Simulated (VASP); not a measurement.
These are PBE GGA with D3 dispersion (Becke-Johnson damping), VASP's PBE PAW potentials (set 64) (plane waves; VASP) values and carry that method's errors.

A VASP calculation is set up with these files.

INCAR:
```
! general
SYSTEM = AlB2
PREC   = Accurate
ENCUT  = 520
LREAL  = F
LASPH  = T

! electronic loop
EDIFF  = 1E-7
NELM   = 100
ALGO   = Normal

! smearing
ISMEAR = -5

! functional
GGA    = PE
IVDW   = 12

! ions
ISIF   = 2

! output
LWAVE  = F
LCHARG = T
LORBIT = 11
NEDOS  = 601

! other
LEFG   = T
```

**KPOINTS**
```
Automatic mesh
0
Gamma
13 13 11
0 0 0
```

POSCAR:
```
AlB2
1.0
  1.4899287414  -2.5806318284   0.0000000000
  1.4899287414   2.5806318284   0.0000000000
  0.0000000000   0.0000000000   3.2425128061
Al B
1 2
Cart
  0.0000000000   0.0000000000   0.0000000000
  1.4899287414   0.8602123299   1.6212564031
  1.4899287414  -0.8602123299   1.6212564031
```

POTCAR, in this order: Al B (PBE.64 set). Program: vasp_std.

The resulting files:

**OSZICAR**
```
       N       E                     dE             d eps       ncg     rms          rms(c)
DAV:   1     0.513872524631E+01    0.51387E+01   -0.40455E+03  2208   0.882E+02
DAV:   2    -0.186060392278E+02   -0.23745E+02   -0.23229E+02  2928   0.123E+02
DAV:   3    -0.188729605924E+02   -0.26692E+00   -0.26578E+00  2600   0.156E+01
DAV:   4    -0.188736205626E+02   -0.65997E-03   -0.65347E-03  3264   0.690E-01
DAV:   5    -0.188736211541E+02   -0.59146E-06   -0.58573E-06  2704   0.123E-02    0.566E+00
DAV:   6    -0.174715877551E+02    0.14020E+01   -0.30582E+00  2296   0.105E+01    0.264E+00
DAV:   7    -0.172717845868E+02    0.19980E+00   -0.99090E-01  2712   0.594E+00    0.918E-01
DAV:   8    -0.172689816878E+02    0.28029E-02   -0.14025E-02  2256   0.133E+00    0.185E-01
DAV:   9    -0.172689505699E+02    0.31118E-04   -0.11382E-03  2992   0.220E-01    0.702E-02
DAV:  10    -0.172689325716E+02    0.17998E-04   -0.31281E-05  2688   0.481E-02    0.201E-02
DAV:  11    -0.172689305279E+02    0.20438E-05   -0.16906E-06  2816   0.127E-02    0.514E-03
DAV:  12    -0.172689305112E+02    0.16701E-07   -0.21315E-08  2024   0.151E-03
   1 F= -.18193328E+02 E0= -.18193328E+02  d E =0.000000E+00
```

File OUTCAR:
```
------------------------ aborting loop because EDIFF is reached ----------------------------------------
 Edisp (eV)   -0.92440
  FORCE on cell =-STRESS in cart. coord.  units (eV):
  Direction    XX          YY          ZZ          XY          YZ          ZX
  --------------------------------------------------------------------------------------
  Total       0.10578     0.10578    -0.21349     0.00000     0.00000    -0.00000
  in kB       6.79696     6.79695   -13.71793     0.00000     0.00000    -0.00000
  external pressure =       -0.04 kB  Pullay stress =        0.00 kB
  volume of cell :       24.93
      direct lattice vectors                 reciprocal lattice vectors
     1.489928741 -2.580631828  0.000000000     0.335586519 -0.193751001  0.000000000
     1.489928741  2.580631828  0.000000000     0.335586519  0.193751001  0.000000000
     0.000000000  0.000000000  3.242512806     0.000000000  0.000000000  0.308402791
 POSITION                                       TOTAL-FORCE (eV/Angst)
 -----------------------------------------------------------------------------------
      0.00000      0.00000      0.00000        -0.000000      0.000000      0.000000
      1.48993      0.86021      1.62126         0.000000     -0.000000      0.000000
      1.48993     -0.86021      1.62126        -0.000000      0.000000      0.000000
 -----------------------------------------------------------------------------------
    total drift:                                0.000000     -0.000000      0.000000
  FREE ENERGIE OF THE ION-ELECTRON SYSTEM (eV)
  ---------------------------------------------------
  free  energy   TOTEN  =       -18.1933280584 eV

  energy  without entropy=      -18.1933280584  energy(sigma->0) =      -18.19332806

 total charge

# of ion       s       p       d       tot
------------------------------------------
    1        0.355   0.360   0.000   0.714
    2        0.679   1.370   0.000   2.050
    3        0.679   1.370   0.000   2.050
--------------------------------------------------
tot          1.713   3.100   0.000   4.813

 Electric field gradients after diagonalization (V/A^2)
 (convention: |V_zz| > |V_xx| > |V_yy|)
----------------------------------------------------------------------
 ion       V_xx      V_yy      V_zz     asymmetry (V_yy - V_xx)/ V_zz
----------------------------------------------------------------------
   1      -0.001    -0.001     0.003       0.040
   2      -5.845    -5.845    11.690       0.000
   3      -5.845    -5.845    11.690       0.000
```
(Selected blocks of OUTCAR.)

For a metal the tetrahedron method with Blöchl corrections gives inexact stress and forces.

The compound is AlB2 in the AlB2 type structure. It was relaxed first. The electron count is odd and the run is not spin-polarised, which forces a metal.
